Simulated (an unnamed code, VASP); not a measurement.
## Cross-check of ZnSe between VASP and the unnamed code

One calculation is typed for both programs; each brings its own data sets. How far apart do they land? The cell is generated by rule, not measured, and may not be a known phase. The structure shown is the end of the unnamed-code relaxation below.

Method: plane waves, with VASP 6.6.1 beside it; r2SCAN, in the unnamed code.

### Step 1. The starting structure

The structure is tetragonal, space group I-4m2 (No. 119). The conventional cell has a = 4.066 Å, b = 4.066 Å, c = 5.563 Å, α = 90.00°, β = 90.00°, γ = 90.00°. Nearest to Zn lie 4 Se at 2.46 Å. Nearest to Se lie 4 Zn at 2.46 Å. Farther neighbours and most contacts between anions are not listed.

### Step 2. The unnamed code: relaxation, r2SCAN

The unnamed code runs on its default PAW (the set named soft_2) files.

This run makes the geometry at which the two programs are then compared.

Input file input.yaml:

```yaml
crystal:
  lattice:
    - [4.0658639918, 0.0, 0.0]
    - [0.0, 4.0658639918, 0.0]
    - [0.0, 0.0, 5.733]
  atoms:
    - { symbol: Zn, position: [0.0, 0.0, 0.0] }
    - { symbol: Se, position: [0.5, 0.0, 0.25] }
    - { symbol: Zn, position: [0.5, 0.5, 0.5] }
    - { symbol: Se, position: [0.0, 0.5, 0.75] }
kpoints:
  mp_grid: { grid: [6, 6, 4] }
scf:
  occupations: { method: fixed }
  max_iter: 120
hamiltonian:
  xc: r2scan
output: {}
relax:
  f_tol: 0.01
  max_steps: 40
  cell: { fix: [a, b, angles] }
```

Run with:

```bash
$ dft run input.yaml --threads 8 --pin off --max-ram 20480MiB --backend cpu --events-out ev --progress --plain --runs-dir out
```

Numbers of over 12 decimals in the logs are rounded to 6 here.

Output:

```text
Engine: dft, x86_64-unknown-linux-gnu
Pseudopotentials: kind: paw
Pseudopotential: Zn, paw, valence charge 12, recommended cutoff 500 eV (meta_gga), Zn.paw
Pseudopotential: Se, paw, valence charge 16, recommended cutoff 500 eV (meta_gga), Se.paw
Functional definition: r2SCAN
  parameter k0 = 0.174
  parameter k1 = 0.065
  parameter a1 = 4.9479
  exchange = r2scan_x(k0 = k0, k1 = k1, a1 = a1)
  correlation = r2scan_c
Crystal: 4 atoms, lattice volume = 94.774 Å³
Basis set: ecut = 500 eV, 2429 PW (Γ), exchange–correlation on 120×120×180 points (64 copies of the dense FFT grid, shifted against one another)
Bands: 34, of which v1, the nominal top of the filled ones, is band 28 counted from 1 (27 counted from 0)
Symmetry: 16 space group operations
Space group: I-4m2 (ITA 119), of the structure as read, at distance tolerance 4.6e-5 Å
k-points: 30 of 144 (time reversal used)
Non-local potential: Zn, projectors of the file, l = 0: 2, l = 1: 2, l = 2: 3, l = 3: 1
Non-local potential: Se, projectors of the file, l = 0: 2, l = 1: 2, l = 2: 3, l = 3: 1
PAW form: soft (Blöchl's): semilocal exchange-correlation on the pseudo side does not see the compensation charge
PAW frozen core: Zn, regenerated for the run's functional (the file was generated under x = pbe(κ = 0.804, μ = 0.219515), c = pbe(β = 0.066725))
PAW frozen core: Se, regenerated for the run's functional (the file was generated under x = pbe(κ = 0.804, μ = 0.219515), c = pbe(β = 0.066725))
PAW one-centre angular grid: Zn, 590 points (default); XC on 261 of its mesh's 2673 points in the sphere
PAW one-centre angular grid: Se, 590 points (default); XC on 160 Gauss nodes
Initial density: superposition of atomic densities (neutral atoms: chi_scale 0, normalization atom), corrected by the library's trained network
Initial wavefunctions: pseudopotential atomic-orbital guess
Functional: x = r2scan, c = r2scan; τ floored in thin density (d = 2e-4 eV/Å³)
SCF iter   1: F=—  HF=-17610.974561 eV  |F-HF|=—  |Δ(HF+E_count)|=         —  Δρ=1.39e-2  dr2=8.40e-2  dr2_τ=9.94e-3  ethr=1.77e-3  ⟨swp⟩=4.9  Hψ=3783  notcnv=0  defer=104
preconditioner: auto → Resta (q_TF=auto, 2.499 Å⁻¹)  ε∞=4.8  [insulator: Δε(μ)=1.682 eV  Ē_g=11.754 eV  n_scr=28 (ndim 8)  ℏωp=22.9 eV  f_vac=0.130  ε∞_Penn≈4.8]
SCF iter   2: F=—  HF=-17610.966582 eV  |F-HF|=—  |Δ(HF+E_count)|=   7.98e-3  Δρ=1.97e-3  dr2=3.88e-3  dr2_τ=3.81e-4  ethr=1.50e-4  ⟨swp⟩=2.2  Hψ=1811  notcnv=0  defer=116
SCF iter   3: F=—  HF=-17610.964434 eV  |F-HF|=—  |Δ(HF+E_count)|=   2.15e-3  Δρ=2.97e-3  dr2=4.26e-3  dr2_τ=1.71e-5  ethr=6.93e-6  ⟨swp⟩=2.2  Hψ=1509  notcnv=0  defer=90
automatic band count: iteration 3 solves 33 bands in place of 34: the levels show a gap, and the empty bands left out lie too high to hold charge; the band table lists the bands solved (type scf.n_extra_bands for more)
SCF iter   4: F=—  HF=-17610.964192 eV  |F-HF|=—  |Δ(HF+E_count)|=   2.42e-4  Δρ=1.04e-3  dr2=6.52e-4  dr2_τ=5.36e-6  ethr=6.93e-6  ⟨swp⟩=3.0  Hψ=1709  notcnv=0  defer=90
SCF iter   5: F=—  HF=-17610.964101 eV  |F-HF|=—  |Δ(HF+E_count)|=   9.09e-5  Δρ=2.12e-4  dr2=4.49e-5  dr2_τ=7.99e-7  ethr=1.16e-6  ⟨swp⟩=2.0  Hψ=1776  notcnv=0  defer=90
SCF iter   6: F=—  HF=-17610.964121 eV  |F-HF|=—  |Δ(HF+E_count)|=   2.01e-5  Δρ=9.39e-5  dr2=7.39e-6  dr2_τ=4.85e-8  ethr=8.02e-8  ⟨swp⟩=2.2  Hψ=1286  notcnv=0  defer=28
SCF iter   7: F=—  HF=-17610.964122 eV  |F-HF|=—  |Δ(HF+E_count)|=   1.14e-6  Δρ=1.07e-5  dr2=1.50e-7  dr2_τ=5.11e-9  ethr=1.32e-8  ⟨swp⟩=2.0  Hψ=1501  notcnv=0  defer=28
SCF iter   8: F=-17610.964122 eV  HF=-17610.964122 eV  |F-HF|=1.01e-8  |Δ(HF+E_count)|=   6.59e-8  Δρ=5.49e-6  dr2=2.78e-8  dr2_τ=2.12e-10  ethr=1.79e-10  ⟨swp⟩=4.0  Hψ=3564  notcnv=0
SCF 1 converged in 8 iterations: F = -17610.964122 eV  dr2 = 2.78e-8
  greatest PAW one-centre occupation: 1.000 electrons in one spin orbital (limit 2), on the Se atom at site 3 (counted from 0), in its partial waves of l = 2
relax step   1: F+E_penalty+E_count = -17610.96412196 eV  Δ(F+E_penalty+E_count) = +0.000e0 eV  max|allowed force component| = 2.862e-17 eV/Å  Δτ_max = 0.0000 Å  P = -2.469 GPa  Ω = 94.774 Å³  fix = [a, b, alpha, beta, gamma]  reactions: a -2.496, b -2.496 GPa  (8 SCF iters, dr2 threshold 1.00e-7 eV, accepted)
[...]
relax step   2: F+E_penalty+E_count = -17610.98472980 eV  Δ(F+E_penalty+E_count) = -2.061e-2 eV  max|allowed force component| = 1.821e-17 eV/Å  Δτ_max = 0.0000 Å  P = -1.135 GPa  Ω = 92.571 Å³  energy of the carried Pulay correction = +3.260e-4 eV  fix = [a, b, alpha, beta, gamma]  reactions: a -1.443, b -1.443 GPa  (7 SCF iters, dr2 threshold 4.00e-7 eV, accepted)
[...]
relax step   3: F+E_penalty+E_count = -17610.98577126 eV  Δ(F+E_penalty+E_count) = -1.041e-3 eV  max|allowed force component| = 1.104e-16 eV/Å  Δτ_max = 0.0000 Å  P = -0.742 GPa  Ω = 91.967 Å³  energy of the carried Pulay correction = +4.169e-4 eV  fix = [a, b, alpha, beta, gamma]  reactions: a -1.121, b -1.121 GPa  (5 SCF iters, dr2 threshold 4.00e-7 eV, accepted)
[...]
relax step   4: F+E_penalty+E_count = -17610.98543759 eV  Δ(F+E_penalty+E_count) = +3.337e-4 eV  max|allowed force component| = 1.080e-16 eV/Å  Δτ_max = 0.0000 Å  P = -0.747 GPa  Ω = 91.967 Å³  fix = [a, b, alpha, beta, gamma]  reactions: a -1.124, b -1.124 GPa  stress off target by 8.68e-3 GPa on what of the cell is left free  SCF on the basis re-selected at this cell (its energy is not comparable with the rows above)  (7 SCF iters)
basis re-selected at this cell: Δ(F+E_penalty+E_count) = +3.337e-4 eV, ΔP = -0.005 GPa vs the last step (what re-selecting the basis moved, of the pressure what is left beyond the Pulay correction that the steps carried, after the strain that the cell walked since its last selection, with what the two solves' SCF thresholds leave and, on support functions, any second-order correction that the steps lacked; it is no m [...]
SCF converged after 7 iterations
Free energy (F): -17610.985438 eV
Harris-Foulkes:  -17610.985438 eV  (|F-HF|=3.64e-12)
Internal energy: -17610.985438 eV  (E = F + TS)
E sigma→0 (E₀):  -17610.985438 eV
Fermi energy:    6.401678 eV
--- Per-component energies (eV) ---
  E_band       = -805.615947
  E_kinetic    = 498.544067
  E_local      = -8824.961662  (includes V_loc(G=0)·N_el)
  E_nonlocal   = 46.151447
  E_hartree    = 4092.705892
  E_xc         = -444.083816
  E_vxc        = -318.041058  (∫ρ·V_xc dr)
  E_paw        = -7551.302088  (= ΣΔE_a)
  E_vpaw       = -408.852292  (= ΣTr[D̂ρ^β])
  E_aug_tail   = -0.000512  (compensation charges beyond the density's cutoff)
  E_vtau       = 16.132284  (kinetic-family band-sum trace: ∫τ·v_τ [+ j·A + Jᵃ·Aᵃ] dr)
  E_ewald      = -5424.143988
  E_core_change = -3.894778  (= ΣΔE_core)
  E_smearing   = -0.000000  (= −TS)
  E_closure    = -0.000000  (closes the sum)
  Σ components = -17610.985438   (vs F -17610.985438, Δ=0.00e0)
--- Forces (eV/Å), atoms counted from 1 ---
  atom   1  Zn     0.00000000    -0.00000000     0.00000000
  atom   2  Se    -0.00000000     0.00000000    -0.00000000
  atom   3  Zn     0.00000000    -0.00000000     0.00000000
  atom   4  Se    -0.00000000     0.00000000    -0.00000000
  max |Σ_I F_I| component: 2.97e-16 eV/Å
--- Stress (GPa, compression-positive) ---
       -1.124449       0.000000      -0.000000
        0.000000      -1.124449       0.000000
       -0.000000       0.000000       0.008677
  P = ⅓ Tr σ = -0.7467 GPa (-7.467 kbar)
--- Relaxed structure (3 steps of the walk, 3 accepted, 1 SCFs on fresh bases) ---
  F+E_penalty+E_count = -17610.98543759 eV   max|allowed force component| = 1.080e-16 eV/Å   (the final SCF, on the basis selected at the relaxed cell)
  cell:  # Å, volume = 91.9668 Å³
    - [4.0658639918, 0.0, 0]
    - [0.0, 4.0658639918, 0]
    - [0, 0, 5.563211]
  atoms:
    - { symbol: Zn, position: [0, 0, 0] }
    - { symbol: Se, position: [0.5, 0, 0.25] }
    - { symbol: Zn, position: [0.5, 0.5, 0.5] }
    - { symbol: Se, position: [0, 0.5, 0.75] }
```

It took 7.9 s on 8 threads of Intel Xeon 6975P-C (Granite Rapids), shared host; peak memory 0.68 GiB.

The column dr2 measures how far the density is from self-consistency, as an energy; F and HF (Harris–Foulkes) agree once it is small.

### Step 3. VASP: single point, r2SCAN

The same cell, functional and mesh now go to VASP, with its own data sets.

Lines of VASP's logs that name or quote its potential files are left out.

Input file INCAR:

```
SYSTEM = ZnSe
PREC = Accurate
ENCUT = 550
EDIFF = 1E-06
NELM = 120
ISMEAR = 0
SIGMA = 0.01
LREAL = .FALSE.
ALGO = Normal
METAGGA = R2SCAN
LASPH = .TRUE.
NBANDS = 24
LORBIT = 11
LWAVE = .FALSE.
LCHARG = .FALSE.
ISIF = 2
GGA_COMPAT = .FALSE.
EFERMI = MIDGAP
LMIXTAU = .TRUE.
KPAR = 2
```

Input file POSCAR:

```
ZnSe
1.0
    4.0658639918      0.0000000000      0.0000000000
    0.0000000000      4.0658639918      0.0000000000
    0.0000000000      0.0000000000      5.5632113007
Zn Se
2 2
Direct
    0.0000000000      0.0000000000      0.0000000000
    0.5000000000      0.5000000000      0.5000000000
    0.5000000000      0.0000000000      0.2500000000
    0.0000000000      0.5000000000      0.7500000000
```

Input file KPOINTS:

```
Automatic mesh
0
Gamma
6 6 4
0 0 0
```

The projector-augmented-wave data sets are Zn and Se (PBE family, release 64).

Run with:

```bash
$ mpirun -np 2 vasp_std
```

Output:

```text
[banner, memory and clock lines left out]
running    2 mpi-ranks, on    1 nodes
 distrk:  each k-point on    1 cores,    2 groups
 distr:  one band on    1 cores,    1 groups

 POSCAR found type information on POSCAR ZnSe
 POSCAR found :  2 types and       4 ions
|                                                                             |
|               ----> ADVICE to this user running VASP <----                  |
|                                                                             |
|     You enforced a specific xc type in the INCAR file but a different       |
|     [... a line on the potential file left out ...]
|     I HOPE YOU KNOW WHAT YOU ARE DOING!                                     |
|                                                                             |

 LDA part: xc-table for (None), standard interpolation
 POSCAR, INCAR and KPOINTS ok, starting setup
 FFT: planning ... GRIDC
 FFT: planning ... GRID_SOFT
 FFT: planning ... GRID
 WAVECAR not read
 entering main loop
       N       E                     dE             d eps       ncg     rms          rms(c)
DAV:   1     0.193869351478E+03    0.19387E+03   -0.18198E+04  1440   0.181E+03
DAV:   2    -0.345889888201E+02   -0.22846E+03   -0.22086E+03  1544   0.365E+02
DAV:   3    -0.550516212985E+02   -0.20463E+02   -0.20380E+02  1744   0.109E+02
DAV:   4    -0.553782691115E+02   -0.32665E+00   -0.32648E+00  1624   0.143E+01
DAV:   5    -0.553804059221E+02   -0.21368E-02   -0.21364E-02  1760   0.104E+00    0.697E+00
DAV:   6    -0.515416695296E+02    0.38387E+01   -0.32983E+00  1712   0.424E+01    0.639E+00
DAV:   7    -0.494379386545E+02    0.21037E+01   -0.90550E-01  1456   0.116E+01    0.310E+00
DAV:   8    -0.496740964489E+02   -0.23616E+00   -0.71457E-01  1544   0.590E+00    0.833E-01
DAV:   9    -0.498039896964E+02   -0.12989E+00   -0.14872E-01  1456   0.322E+00    0.532E-01
DAV:  10    -0.497246618753E+02    0.79328E-01   -0.60420E-02  1456   0.232E+00    0.246E-01
DAV:  11    -0.498007955263E+02   -0.76134E-01   -0.53565E-02  1456   0.202E+00    0.929E-02
DAV:  12    -0.498058262113E+02   -0.50307E-02   -0.84030E-03  1608   0.692E-01    0.673E-02
DAV:  13    -0.498049470502E+02    0.87916E-03   -0.11475E-03  1808   0.358E-01    0.495E-02
DAV:  14    -0.498065979999E+02   -0.16509E-02   -0.27439E-03  1456   0.479E-01    0.419E-02
DAV:  15    -0.498071611843E+02   -0.56318E-03   -0.21256E-04  1592   0.146E-01    0.125E-02
DAV:  16    -0.498073692888E+02   -0.20810E-03   -0.17401E-04  1488   0.108E-01    0.407E-03
DAV:  17    -0.498073741652E+02   -0.48763E-05   -0.10446E-05  1608   0.401E-02    0.440E-03
DAV:  18    -0.498073752340E+02   -0.10688E-05   -0.13811E-06  1096   0.120E-02    0.260E-03
DAV:  19    -0.498073764830E+02   -0.12491E-05   -0.51389E-07   800   0.941E-03    0.116E-03
DAV:  20    -0.498073770446E+02   -0.56162E-06   -0.16431E-07   776   0.494E-03
   1 F= -.49807377E+02 E0= -.49807377E+02  d E =0.000000E+00
```

Parts of OUTCAR (step 3):

```text
ion  position               nearest neighbor table
   1  0.000  0.000  0.000-   3 2.46   4 2.46   4 2.46   3 2.46
   2  0.500  0.500  0.500-   3 2.46   4 2.46   3 2.46   4 2.46
   3  0.500  0.000  0.250-   1 2.46   2 2.46   2 2.46   1 2.46
   4  0.000  0.500  0.750-   1 2.46   2 2.46   1 2.46   2 2.46

  LATTYP: Found a simple tetragonal cell.
 ALAT       =     4.0658639918
 C/A-ratio  =     1.3682728473

 Subroutine GETGRP returns: Found  8 space group operations
 (whereof  8 operations were pure point group operations)

The static configuration has the point symmetry D_2d.

 Found     30 irreducible k-points:

   k-points           NKPTS =     30   k-points in BZ     NKDIM =     30   number of bands    NBANDS=     24

   dimension x,y,z NGX =    32 NGY =   32 NGZ =   48
   dimension x,y,z NGXF=    64 NGYF=   64 NGZF=   96

   ENCUT  =  550.0 eV  40.42 Ry    6.36 a.u.   7.77  7.77 10.64*2*pi/ulx,y,z

   NELECT =      36.0000    total number of electrons

 k-points in reciprocal lattice and weights: Automatic mesh
   0.00000000  0.00000000  0.00000000       0.007
   0.16666667  0.00000000  0.00000000       0.028
   0.33333333  0.00000000  0.00000000       0.028
   0.50000000  0.00000000  0.00000000       0.014
   0.16666667  0.16666667  0.00000000       0.028
   0.33333333  0.16666667  0.00000000       0.056
   0.50000000  0.16666667  0.00000000       0.028
   0.33333333  0.33333333  0.00000000       0.028
   0.50000000  0.33333333  0.00000000       0.028
[...]
0.50000000  0.33333333  0.50000000       0.028
   0.50000000  0.50000000  0.50000000       0.007

 average (electrostatic) potential at core
       1 -42.7268       2 -42.7268       3 -60.4840       4 -60.4840

 E-fermi :   2.1572

 k-point     1 :       0.0000    0.0000    0.0000
  band No.  band energies     occupation
    ...
     14      -1.0989      2.00000
     15      -1.0989      2.00000
     16       1.1708      2.00000
     17       1.1708      2.00000
     18       1.2862      2.00000
     19       3.0282      0.00000
     20       4.4706      0.00000
     21       4.8681      0.00000
     22       7.5232      0.00000
     23       7.5431      0.00000
    ...

 k-point     2 :       0.1667    0.0000    0.0000
  band No.  band energies     occupation
    ...
     14      -1.6149      2.00000
     15      -0.9154      2.00000
     16      -0.1106      2.00000
     17       0.8699      2.00000
     18       1.0744      2.00000
     19       4.1291      0.00000
     20       4.8165      0.00000
     21       5.9462      0.00000
     22       7.3375      0.00000
     23       7.7270      0.00000
    ...

 k-point     3 :       0.3333    0.0000    0.0000
  band No.  band energies     occupation
    ...
     14      -1.8745      2.00000
     15      -1.7278      2.00000
     16      -0.4276      2.00000
     17      -0.1469      2.00000
     18       0.7504      2.00000
     19       5.2689      0.00000
     20       5.3250      0.00000
     21       7.5670      0.00000
     22       7.8984      0.00000
     23       8.2317      0.00000
    ...

  Total       -0.6048853     -0.6048853      0.0536297      0.0000000      0.0000000      0.0000000
  in kB      -10.5378582    -10.5378582      0.9342972      0.0000000      0.0000000      0.0000000
  external PRESSURE =      -6.7138064 kB  Pullay stress =       0.0000000 kB

  energy-cutoff  :      550.00
  volume of cell :       91.97
      direct lattice vectors                 reciprocal lattice vectors
     4.065863992  0.000000000  0.000000000     0.245950185  0.000000000  0.000000000
     0.000000000  4.065863992  0.000000000     0.000000000  0.245950185  0.000000000
     0.000000000  0.000000000  5.563211301     0.000000000  0.000000000  0.179752295

 POSITION                                       TOTAL-FORCE (eV/Angst)
 -----------------------------------------------------------------------------------
      0.00000      0.00000      0.00000         0.000000     -0.000000      0.000000
      2.03293      2.03293      2.78161        -0.000000     -0.000000      0.000000
      2.03293      0.00000      1.39080         0.000000      0.000000      0.000000
      0.00000      2.03293      4.17241         0.000000      0.000000      0.000000
 -----------------------------------------------------------------------------------
    total drift:                                0.000000      0.000000     -0.000000

  FREE ENERGIE OF THE ION-ELECTRON SYSTEM (eV)
  ---------------------------------------------------
  free  energy   TOTEN  =       -49.8073770446 eV

  energy  without entropy=      -49.8073770446  energy(sigma->0) =      -49.80737704

 total charge
# of ion       s       p       d       tot
------------------------------------------
    1        0.508   0.434   9.802  10.745
    2        0.508   0.434   9.802  10.745
    3        1.431   2.477   0.029   3.937
    4        1.431   2.477   0.029   3.937
--------------------------------------------------
tot          3.878   5.823  19.663  29.364

[... 3 further parts left out ...]
```

The run ends at a pressure of -0.67 GPa.

### Step 4. Differences

Known differences besides the potentials themselves: VASP keeps PBE cores, the unnamed code makes them for the functional; fixed occupations in the unnamed code, narrow Gaussian smearing in VASP; the data sets hold 56 valence electrons in the unnamed code (on its default PAW (the set named soft_2) files) and 36 in VASP; the cutoff is 500 eV in the unnamed code and 550 eV in VASP; the unnamed code's pressure holds a Pulay correction, VASP's none. Total energies have different zeros and are not compared.

Both answers:

```tsv
quantity	unnamed code	VASP	difference
pressure (GPa)	-0.75	-0.67	-0.08
gap on the k mesh (eV)	1.738	1.742	-0.004
```

A gap on the mesh is an upper bound, since the band edges may lie between its points.

### Step 5. What came out

| Item | Value |
| --- | --- |
| difference in gap on the k mesh (single point, r2SCAN) | -0.0036 eV |

In words: The difference in gap on the k mesh is -0.0036 eV (single point, r2SCAN), within the 0.08 eV picked in this series as the mark of a large difference. The data sets hold unlike numbers of valence electrons (56 in the unnamed code and 36 in VASP), so part of the differences may come from the potentials. How closely two codes agree says nothing of how well the functional describes the real material.

[Lines on the potential files, build, host, timing and source positions are cut from VASP's logs without a mark.]

[Logs are printed without paths, hosts, clocks, repeated set-up lines and the standing remarks that a program may print on its own settings, such as how far it seeks lower states.]

[Hosts, paths, dates, database ids (printed as entryN), source tags and the programs' standing remarks are cut or masked in the printed files.]

[VASP runs that did not converge can be left out without a line of their own.]
